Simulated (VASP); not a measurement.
Computed with LDA (Ceperley-Alder, Perdew-Zunger), VASP's LDA PAW potentials (set 64) (plane waves; VASP 6.6.1).

Input for VASP

### KPOINTS
```
Automatic mesh
0
Gamma
13 13 1
0 0 0
```

INCAR:
```
ISIF  =  2
NSW  =  1   ! most ionic steps
ENCUT  =  280   ! plane-wave cut-off (eV)
LMAXMIX  =  6   ! l cut-off of mixed one-centre charges
IBRION  =  8   ! DFPT with symmetry
LCHARG  =  .FALSE.
PREC  =  Accurate
ALGO  =  Normal   ! blocked Davidson
LEPSILON  =  .TRUE.
SYSTEM  =  Ta2N
LREAL  =  .FALSE.
EDIFF  =  1E-8
LWAVE  =  .FALSE.
NELM  =  100   ! most electronic steps
ISMEAR  =  1
LASPH  =  .TRUE.   ! aspherical one-centre terms
SIGMA  =  0.2   ! width (eV)
```

### POSCAR
```
Ta2N
1
    2.9240370000     0.0000000000     0.0000000000
   -1.4620180000     2.5322910000     0.0000000000
    0.0000000000     0.0000000000    16.3510660000
N Ta
1 2
Direct
  0.0000000000   0.0000000000   0.5000000000
  0.3333330000   0.6666670000   0.5718930000
  0.6666670000   0.3333330000   0.4281070000
```

POTCAR, in this order: N Ta_pv (LDA.64 set). Program: vasp_std.

The run wrote:

File OSZICAR:
```
...
RMM:  20    -0.152261357680E+00    0.45234E-08   -0.16711E-06  7827   0.260E-04    0.400E-06
RMM:  21    -0.152261358682E+00   -0.10022E-08   -0.13072E-06  7864   0.249E-04    0.296E-06
RMM:  22    -0.152261359506E+00   -0.82423E-09   -0.11342E-06  7799   0.240E-04    0.533E-06
RMM:  23    -0.152261359533E+00   -0.26389E-10   -0.93131E-07  7836   0.233E-04    0.601E-06
RMM:  24    -0.152261359527E+00    0.59227E-11   -0.84274E-07  7782   0.228E-04    0.714E-06
RMM:  25    -0.152261358163E+00    0.13641E-08   -0.71266E-07  7778   0.224E-04    0.801E-06
RMM:  26    -0.152261358543E+00   -0.38006E-09   -0.63515E-07  7797   0.220E-04    0.885E-06
RMM:  27    -0.152261358021E+00    0.52113E-09   -0.53784E-07  7807   0.217E-04    0.934E-06
RMM:  28    -0.152261358009E+00    0.12975E-10   -0.48078E-07  7813   0.215E-04    0.988E-06
RMM:  29    -0.152261358824E+00   -0.81514E-09   -0.44763E-07  7865   0.213E-04    0.100E-05
 Linear response progress:
  Degree of freedom:   4/  4
       N       E                     dE             d eps       ncg     rms          rms(c)
RMM:   1    -0.234196917909E+00   -0.23420E+00    0.11776E+01   724   0.272E+01
RMM:   2    -0.269887053649E+00   -0.35690E-01   -0.54143E-02  1118   0.186E+00    0.574E-01
RMM:   3    -0.270475299585E+00   -0.58825E-03   -0.68643E-03  1187   0.393E-01    0.351E-01
RMM:   4    -0.272020271149E+00   -0.15450E-02   -0.50488E-03  1302   0.293E-01    0.170E-01
RMM:   5    -0.270659767039E+00    0.13605E-02   -0.20994E-03  1265   0.179E-01    0.411E-02
RMM:   6    -0.270318552264E+00    0.34121E-03   -0.30426E-04  1246   0.839E-02    0.130E-02
RMM:   7    -0.270360224327E+00   -0.41672E-04   -0.34176E-05  1232   0.285E-02    0.609E-03
RMM:   8    -0.270359000197E+00    0.12241E-05   -0.12464E-05  1300   0.141E-02    0.256E-03
RMM:   9    -0.270360730595E+00   -0.17304E-05   -0.49265E-06  1383   0.571E-03    0.149E-03
RMM:  10    -0.270362425321E+00   -0.16947E-05   -0.29052E-06  1334   0.273E-03    0.614E-04
RMM:  11    -0.270364327758E+00   -0.19024E-05   -0.36283E-06  1359   0.172E-03    0.338E-04
RMM:  12    -0.270362427022E+00    0.19007E-05   -0.96233E-07  1240   0.123E-03    0.185E-04
RMM:  13    -0.270362896647E+00   -0.46962E-06   -0.10135E-06  1261   0.753E-04    0.110E-04
RMM:  14    -0.270362179230E+00    0.71742E-06   -0.71486E-08  1306   0.502E-04    0.475E-05
RMM:  15    -0.270362129579E+00    0.49651E-07   -0.24064E-07  1351   0.438E-04    0.718E-05
RMM:  16    -0.270362169347E+00   -0.39769E-07    0.43757E-07  1334   0.338E-04    0.253E-05
RMM:  17    -0.270362304054E+00   -0.13471E-06    0.18548E-07  1356   0.282E-04    0.151E-05
RMM:  18    -0.270362257792E+00    0.46262E-07    0.37099E-07  1455   0.232E-04    0.591E-06
RMM:  19    -0.270362260380E+00   -0.25878E-08    0.29198E-07  1580   0.211E-04    0.285E-06
RMM:  20    -0.270362252242E+00    0.81380E-08    0.38436E-07  1526   0.200E-04    0.255E-06
RMM:  21    -0.270362264985E+00   -0.12743E-07    0.29220E-07  1564   0.196E-04    0.153E-06
RMM:  22    -0.270362274222E+00   -0.92375E-08    0.35324E-07  1614   0.192E-04    0.101E-06
RMM:  23    -0.270362278888E+00   -0.46657E-08    0.27710E-07  1627   0.189E-04    0.505E-07
RMM:  24    -0.270362280797E+00   -0.19092E-08    0.36644E-07  1607   0.187E-04    0.522E-07
RMM:  25    -0.270362279096E+00    0.17014E-08    0.28377E-07  1505   0.185E-04    0.673E-07
RMM:  26    -0.270362281656E+00   -0.25604E-08    0.38549E-07  1523   0.184E-04    0.471E-07
RMM:  27    -0.270362282566E+00   -0.90915E-09    0.30204E-07  1540   0.183E-04    0.583E-07
RMM:  28    -0.270362283160E+00   -0.59407E-09    0.39602E-07  1530   0.183E-04    0.438E-07
RMM:  29    -0.270362284734E+00   -0.15743E-08    0.31049E-07  1586   0.182E-04    0.530E-07
RMM:  30    -0.270362284409E+00    0.32541E-09    0.38826E-07  1494   0.182E-04    0.323E-07
RMM:  31    -0.270362285445E+00   -0.10360E-08    0.29741E-07  1509   0.182E-04    0.529E-07
RMM:  32    -0.270362285361E+00    0.83955E-10    0.39214E-07  1512   0.181E-04    0.269E-07
RMM:  33    -0.270362286057E+00   -0.69680E-09    0.30281E-07  1497   0.181E-04    0.514E-07
RMM:  34    -0.270362286058E+00   -0.17931E-12    0.40023E-07  1505   0.181E-04    0.265E-07
RMM:  35    -0.270362285942E+00    0.11525E-09    0.31409E-07  1482   0.181E-04    0.519E-07
RMM:  36    -0.270362285836E+00    0.10599E-09    0.40086E-07  1479   0.181E-04    0.308E-07
RMM:  37    -0.270362286169E+00   -0.33263E-09    0.31137E-07  1484   0.181E-04    0.521E-07
RMM:  38    -0.270362285712E+00    0.45708E-09    0.39585E-07  1479   0.181E-04    0.302E-07
RMM:  39    -0.270362286146E+00   -0.43417E-09    0.30066E-07  1477   0.181E-04    0.537E-07
RMM:  40    -0.270362285774E+00    0.37192E-09    0.39589E-07  1477   0.181E-04    0.315E-07
RMM:  41    -0.270362286055E+00   -0.28096E-09    0.31056E-07  1477   0.181E-04    0.546E-07
RMM:  42    -0.270362285852E+00    0.20329E-09    0.40254E-07  1475   0.181E-04    0.327E-07
RMM:  43    -0.270362285874E+00   -0.22375E-10    0.31712E-07  1480   0.181E-04    0.554E-07
RMM:  44    -0.270362285627E+00    0.24670E-09    0.39791E-07  1477   0.181E-04    0.325E-07
RMM:  45    -0.270362286116E+00   -0.48883E-09    0.31217E-07  1476   0.181E-04    0.551E-07
RMM:  46    -0.270362285642E+00    0.47446E-09    0.39482E-07  1487   0.181E-04    0.299E-07
RMM:  47    -0.270362286364E+00   -0.72183E-09    0.30714E-07  1501   0.181E-04    0.520E-07
RMM:  48    -0.270362286397E+00   -0.33036E-10    0.39684E-07  1513   0.181E-04    0.217E-07
RMM:  49    -0.270362286749E+00   -0.35182E-09    0.31587E-07  1483   0.181E-04    0.468E-07
RMM:  50    -0.270362286552E+00    0.19630E-09    0.40117E-07  1486   0.181E-04    0.191E-07
RMM:  51    -0.270362286782E+00   -0.22981E-09    0.32160E-07  1467   0.181E-04    0.444E-07
RMM:  52    -0.270362286326E+00    0.45563E-09    0.39549E-07  1465   0.181E-04    0.191E-07
RMM:  53    -0.270362286719E+00   -0.39231E-09    0.31416E-07  1465   0.181E-04    0.434E-07
RMM:  54    -0.270362286203E+00    0.51524E-09    0.39350E-07  1466   0.181E-04    0.209E-07
RMM:  55    -0.270362286699E+00   -0.49541E-09    0.31560E-07  1466   0.181E-04    0.425E-07
RMM:  56    -0.270362286365E+00    0.33361E-09    0.39514E-07  1466   0.181E-04    0.209E-07
RMM:  57    -0.270362286508E+00   -0.14233E-09    0.32542E-07  1465   0.181E-04    0.413E-07
RMM:  58    -0.270362286786E+00   -0.27806E-09    0.39738E-07  1487   0.181E-04    0.161E-07
RMM:  59    -0.270362286879E+00   -0.92933E-10    0.32549E-07  1468   0.181E-04    0.390E-07
RMM:  60    -0.270362286456E+00    0.42232E-09    0.39204E-07  1465   0.181E-04    0.167E-07
RMM:  61    -0.270362286982E+00   -0.52578E-09    0.31953E-07  1468   0.181E-04    0.383E-07
RMM:  62    -0.270362286391E+00    0.59084E-09    0.39001E-07  1465   0.181E-04    0.170E-07
RMM:  63    -0.270362286685E+00   -0.29382E-09    0.32460E-07  1468   0.181E-04    0.394E-07
RMM:  64    -0.270362286520E+00    0.16504E-09    0.39327E-07  1469   0.181E-04    0.162E-07
RMM:  65    -0.270362286853E+00   -0.33331E-09    0.33112E-07  1466   0.181E-04    0.364E-07
RMM:  66    -0.270362286542E+00    0.31107E-09    0.39076E-07  1480   0.181E-04    0.127E-07
RMM:  67    -0.270362286975E+00   -0.43329E-09    0.32932E-07  1479   0.181E-04    0.339E-07
RMM:  68    -0.270362286599E+00    0.37647E-09    0.38593E-07  1469   0.181E-04    0.105E-07
RMM:  69    -0.270362287019E+00   -0.42016E-09    0.32490E-07  1468   0.181E-04    0.350E-07
RMM:  70    -0.270362286625E+00    0.39442E-09    0.38564E-07  1467   0.181E-04    0.109E-07
RMM:  71    -0.270362287034E+00   -0.40887E-09    0.33201E-07  1466   0.181E-04    0.350E-07
RMM:  72    -0.270362286737E+00    0.29660E-09    0.38824E-07  1464   0.181E-04    0.107E-07
RMM:  73    -0.270362286932E+00   -0.19471E-09    0.33685E-07  1469   0.181E-04    0.342E-07
RMM:  74    -0.270362286619E+00    0.31273E-09    0.38448E-07  1464   0.181E-04    0.104E-07
RMM:  75    -0.270362287101E+00   -0.48218E-09    0.33191E-07  1466   0.181E-04    0.321E-07
RMM:  76    -0.270362286577E+00    0.52444E-09    0.38123E-07  1467   0.181E-04    0.912E-08
 Linear response finished
```

File OUTCAR:
```
------------------------ aborting loop because EDIFF is reached ----------------------------------------

 HEAD OF MICROSCOPIC STATIC DIELECTRIC TENSOR (INDEPENDENT PARTICLE, excluding Hartree and local field effects)
 ------------------------------------------------------
          36.568555     0.000007     0.000000
           0.000007    36.568574     0.000000
           0.000000     0.000000    11.034401
 ------------------------------------------------------

 MACROSCOPIC STATIC DIELECTRIC TENSOR (including local field effects in DFT)
 ------------------------------------------------------
          36.229446     0.000007     0.000000
           0.000007    36.229465     0.000000
           0.000000     0.000000     1.541391
 ------------------------------------------------------

 PIEZOELECTRIC TENSOR (including local field effects)  for field in x, y, z        (e  Angst)
          XX          YY          ZZ          XY          YZ          ZX
  --------------------------------------------------------------------------------
  x     0.00000     0.00000     0.00000     0.00000     0.00000     0.00000
  y     0.00000     0.00000     0.00000     0.00000     0.00000     0.00000
  z     0.00000     0.00000     0.00000     0.00000     0.00000     0.00000

 PIEZOELECTRIC TENSOR (including local field effects)  for field in x, y, z        (C/m^2)
          XX          YY          ZZ          XY          YZ          ZX
  --------------------------------------------------------------------------------
  x     0.00000     0.00000     0.00000     0.00000     0.00000     0.00000
  y     0.00000     0.00000     0.00000     0.00000     0.00000     0.00000
  z     0.00000     0.00000     0.00000     0.00000     0.00000     0.00000

 BORN EFFECTIVE CHARGES (including local field effects) (in |e|, cummulative output)
 ---------------------------------------------------------------------------------
 ion    1
    1     0.07556     0.00000     0.00000
    2     0.00000     0.07556     0.00000
    3    -0.00000    -0.00000     0.06919
 ion    2
    1    -0.03778    -0.00000     0.00000
    2    -0.00000    -0.03778     0.00000
    3    -0.00000     0.00000    -0.03459
 ion    3
    1    -0.03778    -0.00000     0.00000
    2    -0.00000    -0.03778     0.00000
    3     0.00000     0.00000    -0.03459

   1 f  =   20.712308 THz   130.139267 2PiTHz  690.888214 cm-1    85.659183 meV
             X         Y         Z           dx          dy          dz
      0.000000  0.000000  8.175533    -0.000000    0.000000    0.981220
     -0.000001  1.688195  9.351060     0.000000   -0.000000   -0.136394
      1.462020  0.844096  7.000006     0.000000   -0.000000   -0.136394

   2 f  =   19.184987 THz   120.542830 2PiTHz  639.942293 cm-1    79.342696 meV
             X         Y         Z           dx          dy          dz
      0.000000  0.000000  8.175533     0.307042    0.931890   -0.000000
     -0.000001  1.688195  9.351060    -0.042740   -0.129717   -0.000000
      1.462020  0.844096  7.000006    -0.042740   -0.129717   -0.000000

   3 f  =   19.184981 THz   120.542790 2PiTHz  639.942080 cm-1    79.342670 meV
             X         Y         Z           dx          dy          dz
      0.000000  0.000000  8.175533    -0.931890    0.307042   -0.000000
     -0.000001  1.688195  9.351060     0.129717   -0.042740   -0.000000
      1.462020  0.844096  7.000006     0.129717   -0.042740   -0.000000

   4 f  =    4.894792 THz    30.754883 2PiTHz  163.272677 cm-1    20.243223 meV
             X         Y         Z           dx          dy          dz
      0.000000  0.000000  8.175533     0.000000   -0.000000    0.000000
     -0.000001  1.688195  9.351060    -0.000000    0.000000   -0.707107
      1.462020  0.844096  7.000006     0.000000   -0.000000    0.707107

   5 f  =    3.742737 THz    23.516309 2PiTHz  124.844263 cm-1    15.478709 meV
             X         Y         Z           dx          dy          dz
      0.000000  0.000000  8.175533     0.000000   -0.000000   -0.000000
     -0.000001  1.688195  9.351060    -0.221278   -0.671592   -0.000000
      1.462020  0.844096  7.000006     0.221278    0.671592   -0.000000

   6 f  =    3.742736 THz    23.516301 2PiTHz  124.844222 cm-1    15.478704 meV
             X         Y         Z           dx          dy          dz
      0.000000  0.000000  8.175533     0.000000    0.000000    0.000000
     -0.000001  1.688195  9.351060    -0.671592    0.221278    0.000000
      1.462020  0.844096  7.000006     0.671592   -0.221278    0.000000

   7 f/i=    0.002192 THz     0.013772 2PiTHz    0.073114 cm-1     0.009065 meV
             X         Y         Z           dx          dy          dz
      0.000000  0.000000  8.175533    -0.000000   -0.000000    0.192891
     -0.000001  1.688195  9.351060    -0.000000   -0.000000    0.693827
      1.462020  0.844096  7.000006    -0.000000   -0.000000    0.693827

   8 f/i=    0.003018 THz     0.018964 2PiTHz    0.100677 cm-1     0.012482 meV
             X         Y         Z           dx          dy          dz
      0.000000  0.000000  8.175533    -0.183375    0.060663    0.000000
     -0.000001  1.688195  9.351060    -0.658685    0.217900    0.000000
      1.462020  0.844096  7.000006    -0.658685    0.217900    0.000000

   9 f/i=    0.003018 THz     0.018964 2PiTHz    0.100677 cm-1     0.012482 meV
             X         Y         Z           dx          dy          dz
      0.000000  0.000000  8.175533    -0.060663   -0.183375   -0.000000
     -0.000001  1.688195  9.351060    -0.217900   -0.658685   -0.000000
      1.462020  0.844096  7.000006    -0.217900   -0.658685   -0.000000

 MACROSCOPIC STATIC DIELECTRIC TENSOR IONIC CONTRIBUTION
 ------------------------------------------------------
           0.000420     0.000000     0.000000
           0.000000     0.000420     0.000000
           0.000000     0.000000     0.000302
 ------------------------------------------------------

 ELASTIC MODULI CONTR FROM IONIC RELAXATION (kBar)
 Direction    XX          YY          ZZ          XY          YZ          ZX
 --------------------------------------------------------------------------------
 XX       -1286.1248  -1211.0091   -825.6518     -0.0003     84.5924      0.0001
...
```
(Selected blocks of OUTCAR.)

**OUTCAR**
```
 val. band max:       -0.9939467716   @ k =   0.3077   0.1538   0.0000

 cond. band min:      -0.9289330326   @ k =   0.1538  -0.0000   0.0000


 Fermi energy:        -0.9691493484

 k-point     1 :       0.0000    0.0000    0.0000
  band No.  band energies     occupation
      1     -36.5809      2.00000
      2     -35.6075      2.00000
      3     -35.2694      2.00000
      4     -35.2694      2.00000
      5     -35.1844      2.00000
      6     -35.1844      2.00000
      7     -18.9906      2.00000
      8     -10.5349      2.00000
      9      -8.0057      2.00000
     10      -8.0057      2.00000
     11      -3.9201      2.00000
     12      -2.2625      2.00000
     13      -2.1015      2.00000
     14      -1.6123      2.00005
     15      -1.6123      2.00005
     16       0.3947     -0.00000
     17       0.7182     -0.00000

 k-point     2 :       0.0769   -0.0000    0.0000
  band No.  band energies     occupation
      1     -36.5637      2.00000
      2     -35.6139      2.00000
      3     -35.3345      2.00000
      4     -35.2922      2.00000
      5     -35.2437      2.00000
      6     -35.1911      2.00000
      7     -18.9263      2.00000
      8     -10.3430      2.00000
      9      -8.2441      2.00000
     10      -7.9842      2.00000
     11      -3.7296      2.00000
     12      -2.3324      2.00000
     13      -2.0901      2.00000
     14      -2.0239      2.00000
     15      -1.4318      2.00512
     16       0.0737     -0.00000
     17       0.5523     -0.00000

 k-point     3 :       0.1538   -0.0000    0.0000
  band No.  band energies     occupation
      1     -36.5186      2.00000
      2     -35.6617      2.00000
      3     -35.4822      2.00000
      4     -35.4001      2.00000
      5     -35.3503      2.00000
      6     -35.2141      2.00000
      7     -18.7655      2.00000
      8      -9.8641      2.00000
      9      -8.7244      2.00000
     10      -7.9367      2.00000
     11      -3.5124      2.00000
...
```

The cut-off of 280 eV is low for nitrogen, so the phonon frequencies, above all those of the N modes, can't be taken as converged. The stress also carries a Pulay error, which pulls relaxed volumes low. The cell holds a wide vacuum, so values per volume refer to the whole cell. The sheet is a metal: with 27 electrons per cell and no spin polarisation, a band must be partly filled. The "val. band max" and "cond. band min" are only the mesh levels next to the Fermi energy, not the edges of a gap. The in-plane static dielectric constant and the in-plane Born charges printed here therefore have no physical meaning, since a metal screens a static in-plane field fully. Unless said otherwise, spin-orbit coupling is left out, though it shifts the bands of the heavy elements here.

The cell is a hypothetical sheet with vacuum, built from a generated structure and not relaxed: forces of 1.35 eV/Å remain on the Ta atoms along z, so the phonon frequencies belong to this geometry and not to the relaxed sheet.
